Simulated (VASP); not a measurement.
Computed with RPBE GGA, VASP's PBE PAW potentials (set 64) (plane waves; VASP).

The input files of a VASP run:

File POSCAR:
```
CdI2
1
    2.2250089869    -3.8538289420     0.0000000000
    2.2250089869     3.8538289420    -0.0000000000
   -0.0000000000     0.0000000000     7.8000319066
Cd I
1 2
Direct
  0.0000000000   0.0000000000   0.0000000000
  0.3333330000   0.6666670000   0.2196902923
  0.6666670000   0.3333330000   0.7803097077
```

### KPOINTS
```
Automatic mesh
0
Gamma
5 5 3
0 0 0
```

INCAR:
```
SYSTEM=CdI2
PREC=Accurate; ENCUT=520; LREAL=.FALSE.
LASPH=.TRUE.
EDIFF=1E-6; NELM=100; ALGO=Normal
LMAXMIX=4
ISMEAR=0; SIGMA=0.05
GGA=RP
IBRION=2; NSW=60; ISIF=3
EDIFFG=-0.02
LWAVE=.FALSE.; LCHARG=.FALSE.
```

POTCAR, in this order: Cd I (PBE.64 set). Program: vasp_std.

Output of the run:

**OSZICAR**
```
...
DAV:   1    -0.477460477834E+01   -0.19561E-02   -0.12024E-01   408   0.241E+00    0.244E-01
DAV:   2    -0.477382937557E+01    0.77540E-03   -0.33168E-03   417   0.475E-01    0.121E-01
DAV:   3    -0.477347164597E+01    0.35773E-03   -0.39906E-04   481   0.154E-01    0.671E-02
DAV:   4    -0.477338524557E+01    0.86400E-04   -0.16629E-04   497   0.984E-02    0.188E-02
DAV:   5    -0.477338432436E+01    0.92121E-06   -0.18682E-05   511   0.351E-02    0.110E-02
DAV:   6    -0.477338431027E+01    0.14093E-07   -0.11684E-06   402   0.726E-03
   5 F= -.47733843E+01 E0= -.47733843E+01  d E =-.735489E-03
       N       E                     dE             d eps       ncg     rms          rms(c)
DAV:   1    -0.478003399894E+01   -0.66497E-02   -0.58680E-01   408   0.532E+00    0.543E-01
DAV:   2    -0.477624542081E+01    0.37886E-02   -0.16205E-02   417   0.104E+00    0.267E-01
DAV:   3    -0.477449956337E+01    0.17459E-02   -0.19100E-03   472   0.334E-01    0.148E-01
DAV:   4    -0.477405904607E+01    0.44052E-03   -0.82312E-04   497   0.218E-01    0.418E-02
DAV:   5    -0.477405199589E+01    0.70502E-05   -0.94251E-05   510   0.783E-02    0.244E-02
DAV:   6    -0.477405191655E+01    0.79344E-07   -0.58009E-06   502   0.159E-02
   6 F= -.47740519E+01 E0= -.47740519E+01  d E =-.140310E-02
       N       E                     dE             d eps       ncg     rms          rms(c)
DAV:   1    -0.477782849567E+01   -0.37765E-02   -0.17149E-01   408   0.319E+00    0.438E-01
DAV:   2    -0.477556709578E+01    0.22614E-02   -0.92805E-03   408   0.102E+00    0.142E-01
DAV:   3    -0.477508249502E+01    0.48460E-03   -0.88729E-04   470   0.237E-01    0.107E-01
DAV:   4    -0.477492165230E+01    0.16084E-03   -0.28012E-04   470   0.997E-02    0.381E-02
DAV:   5    -0.477490657030E+01    0.15082E-04   -0.33817E-05   565   0.414E-02    0.217E-02
DAV:   6    -0.477490383513E+01    0.27352E-05   -0.64316E-06   466   0.198E-02    0.397E-03
DAV:   7    -0.477490392749E+01   -0.92363E-07   -0.52557E-07   296   0.604E-03
   7 F= -.47749039E+01 E0= -.47749039E+01  d E =-.852011E-03
       N       E                     dE             d eps       ncg     rms          rms(c)
DAV:   1    -0.480294556602E+01   -0.28042E-01   -0.15303E+00   408   0.956E+00    0.133E+00
DAV:   2    -0.478300662371E+01    0.19939E-01   -0.82264E-02   408   0.306E+00    0.430E-01
DAV:   3    -0.477873941958E+01    0.42672E-02   -0.76026E-03   476   0.696E-01    0.325E-01
DAV:   4    -0.477730730895E+01    0.14321E-02   -0.25086E-03   469   0.300E-01    0.119E-01
DAV:   5    -0.477717629177E+01    0.13102E-03   -0.31458E-04   561   0.123E-01    0.660E-02
DAV:   6    -0.477714912741E+01    0.27164E-04   -0.61746E-05   505   0.596E-02    0.118E-02
DAV:   7    -0.477714816504E+01    0.96237E-06   -0.49538E-06   483   0.168E-02
   8 F= -.47771482E+01 E0= -.47771482E+01  d E =-.309625E-02
       N       E                     dE             d eps       ncg     rms          rms(c)
DAV:   1    -0.488003208470E+01   -0.10288E+00   -0.60011E+00   408   0.190E+01    0.271E+00
DAV:   2    -0.480362494194E+01    0.76407E-01   -0.32129E-01   408   0.606E+00    0.875E-01
DAV:   3    -0.478704604445E+01    0.16579E-01   -0.28235E-02   475   0.135E+00    0.664E-01
DAV:   4    -0.478102371808E+01    0.60223E-02   -0.10238E-02   470   0.608E-01    0.253E-01
DAV:   5    -0.478043897239E+01    0.58475E-03   -0.13016E-03   561   0.242E-01    0.137E-01
DAV:   6    -0.478027766871E+01    0.16130E-03   -0.31592E-04   514   0.127E-01    0.235E-02
DAV:   7    -0.478026881942E+01    0.88493E-05   -0.25098E-05   515   0.369E-02    0.119E-02
DAV:   8    -0.478025995665E+01    0.88628E-05   -0.14584E-05   504   0.250E-02    0.243E-03
DAV:   9    -0.478025815184E+01    0.18048E-05   -0.35944E-06   450   0.124E-02    0.301E-03
DAV:  10    -0.478025797014E+01    0.18170E-06   -0.17646E-07   311   0.384E-03
   9 F= -.47802580E+01 E0= -.47802580E+01  d E =-.620605E-02
       N       E                     dE             d eps       ncg     rms          rms(c)
DAV:   1    -0.515337032378E+01   -0.37311E+00   -0.23065E+01   408   0.374E+01    0.565E+00
DAV:   2    -0.487420510317E+01    0.27917E+00   -0.12430E+00   408   0.120E+01    0.182E+00
DAV:   3    -0.481197513605E+01    0.62230E-01   -0.99815E-02   492   0.258E+00    0.140E+00
DAV:   4    -0.478584010492E+01    0.26135E-01   -0.41630E-02   463   0.124E+00    0.562E-01
DAV:   5    -0.478305638183E+01    0.27837E-02   -0.50385E-03   563   0.459E-01    0.313E-01
DAV:   6    -0.478185894234E+01    0.11974E-02   -0.21459E-03   519   0.295E-01    0.542E-02
DAV:   7    -0.478178976975E+01    0.69173E-04   -0.14838E-04   517   0.874E-02    0.287E-02
DAV:   8    -0.478168467734E+01    0.10509E-03   -0.11941E-04   528   0.630E-02    0.661E-03
DAV:   9    -0.478166024253E+01    0.24435E-04   -0.40690E-05   549   0.333E-02    0.732E-03
DAV:  10    -0.478165946276E+01    0.77977E-06   -0.11672E-06   371   0.843E-03
  10 F= -.47816595E+01 E0= -.47816595E+01  d E =-.760755E-02
       N       E                     dE             d eps       ncg     rms          rms(c)
DAV:   1    -0.479923866477E+01   -0.17578E-01   -0.10676E+00   408   0.782E+00    0.105E+00
DAV:   2    -0.478594304169E+01    0.13296E-01   -0.57942E-02   408   0.251E+00    0.333E-01
DAV:   3    -0.478306984107E+01    0.28732E-02   -0.54951E-03   507   0.585E-01    0.251E-01
DAV:   4    -0.478206823183E+01    0.10016E-02   -0.18387E-03   503   0.247E-01    0.907E-02
DAV:   5    -0.478192226647E+01    0.14597E-03   -0.25512E-04   562   0.104E-01    0.506E-02
DAV:   6    -0.478186564489E+01    0.56622E-04   -0.77483E-05   540   0.491E-02    0.942E-03
DAV:   7    -0.478186268395E+01    0.29609E-05   -0.30911E-06   459   0.129E-02    0.465E-03
DAV:   8    -0.478185890973E+01    0.37742E-05   -0.42803E-06   469   0.102E-02    0.108E-03
DAV:   9    -0.478185873744E+01    0.17229E-06   -0.43210E-07   446   0.382E-03
  11 F= -.47818587E+01 E0= -.47818587E+01  d E =-.780682E-02
       N       E                     dE             d eps       ncg     rms          rms(c)
DAV:   1    -0.480149201133E+01   -0.19633E-01   -0.57620E-01   458   0.666E+00    0.101E+00
DAV:   2    -0.478576451110E+01    0.15728E-01   -0.36950E-02   444   0.227E+00    0.358E-01
DAV:   3    -0.478282985154E+01    0.29347E-02   -0.51219E-03   499   0.562E-01    0.284E-01
DAV:   4    -0.478182768796E+01    0.10022E-02   -0.16054E-03   478   0.235E-01    0.804E-02
DAV:   5    -0.478167755123E+01    0.15014E-03   -0.31720E-04   521   0.131E-01    0.426E-02
DAV:   6    -0.478163770922E+01    0.39842E-04   -0.60003E-05   533   0.632E-02    0.119E-02
DAV:   7    -0.478163563711E+01    0.20721E-05   -0.35251E-06   427   0.125E-02    0.434E-03
DAV:   8    -0.478163193702E+01    0.37001E-05   -0.73009E-06   518   0.133E-02    0.225E-03
DAV:   9    -0.478163171854E+01    0.21848E-06   -0.95391E-08   372   0.241E-03
  12 F= -.47816317E+01 E0= -.47816317E+01  d E =0.227019E-03
       N       E                     dE             d eps       ncg     rms          rms(c)
DAV:   1    -0.479006677065E+01   -0.84348E-02   -0.23445E-01   459   0.422E+00    0.627E-01
DAV:   2    -0.478364052783E+01    0.64262E-02   -0.15331E-02   435   0.145E+00    0.222E-01
DAV:   3    -0.478243411917E+01    0.12064E-02   -0.22395E-03   485   0.369E-01    0.174E-01
DAV:   4    -0.478204730898E+01    0.38681E-03   -0.64693E-04   495   0.149E-01    0.472E-02
DAV:   5    -0.478198760385E+01    0.59705E-04   -0.13044E-04   529   0.884E-02    0.274E-02
DAV:   6    -0.478197144691E+01    0.16157E-04   -0.25969E-05   542   0.418E-02    0.720E-03
DAV:   7    -0.478197016760E+01    0.12793E-05   -0.12109E-06   403   0.725E-03    0.267E-03
DAV:   8    -0.478196862977E+01    0.15378E-05   -0.24180E-06   459   0.748E-03    0.125E-03
DAV:   9    -0.478196872364E+01   -0.93869E-07   -0.45567E-08   309   0.163E-03
  13 F= -.47819687E+01 E0= -.47819687E+01  d E =-.109986E-03
```

OUTCAR:
```
------------------------ aborting loop because EDIFF is reached ----------------------------------------
  FORCE on cell =-STRESS in cart. coord.  units (eV):
  Direction    XX          YY          ZZ          XY          YZ          ZX
  --------------------------------------------------------------------------------------
  Total       -0.0377793     -0.0377793      0.0101043      0.0000000      0.0000000      0.0000000
  in kB       -0.4171611     -0.4171612      0.1115718      0.0000000      0.0000000      0.0000000
  external PRESSURE =      -0.2409168 kB  Pullay stress =       0.0000000 kB
  volume of cell :      145.10
      direct lattice vectors                 reciprocal lattice vectors
     2.219669768 -3.844581141 -0.000000000     0.225258733 -0.130053179  0.000000000
     2.219669768  3.844581141  0.000000000     0.225258733  0.130053179 -0.000000000
     0.000000000  0.000000000  8.501453259    -0.000000000 -0.000000000  0.117626948
  FREE ENERGIE OF THE ION-ELECTRON SYSTEM (eV)
  ---------------------------------------------------
  free  energy   TOTEN  =        -4.7819687236 eV

  energy  without entropy=       -4.7819687236  energy(sigma->0) =       -4.78196872

 reached required accuracy - stopping structural energy minimisation
```
(Selected blocks of OUTCAR.)

CONTCAR:
```
CdI2
   1.00000000000000
     2.2196697681465611   -3.8445811410488986   -0.0000000000000001
     2.2196697681465611    3.8445811410488986    0.0000000000000002
     0.0000000000000001    0.0000000000000007    8.5014532588589002
  Cd              I
     1     2
Direct
     0.0000000000000000    0.0000000000000000    0.0000000000000000
     0.3333330000000032    0.6666669999999968    0.2024856049018997
     0.6666669999999968    0.3333330000000032    0.7975143950981004
```

Energy and stress use the plane-wave basis of the starting cell. Without a dispersion term in the relaxation, distances and binding between the weakly bound layers, chains or molecules are unreliable, and so is what depends on them.

The compound is CdI2 in the 1T layered structure. This run relaxes it. Symmetry was kept, so distortions that lower it aren't found. The start is the result of an earlier pass.
